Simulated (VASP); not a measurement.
Input:

```yaml
crystal:
  lattice:
    - [0.00000, 3.29960, 3.20350]
    - [3.29960, 0.00000, 3.20350]
    - [3.29960, 3.29960, 0.00000]
  atoms:
    - { symbol: Mg, position: [0.25000, 0.25000, 0.25000] }
    - { symbol: Mg, position: [0.75000, 0.75000, 0.75000] }
    - { symbol: Ge, position: [0.00000, 0.00000, 0.00000] }
```

All values below come from PBE GGA, VASP's PBE PAW potentials (set 64) (plane waves; VASP 6.6.1). Settings: 480 eV cut-off, 6×6×6 Γ-centred mesh, Gaussian smearing of 0.050 eV, potentials Mg Ge_d.

Give the stress tensor in GPa (positive for a compressed cell).

```
-3.34   0.00   0.00
 0.00  -3.34   0.00
 0.00   0.00  -1.05
```
The pressure is its mean diagonal, -2.58 GPa.

The compound is Mg2Ge in the antifluorite structure. This cell was strained or had an atom moved on purpose.
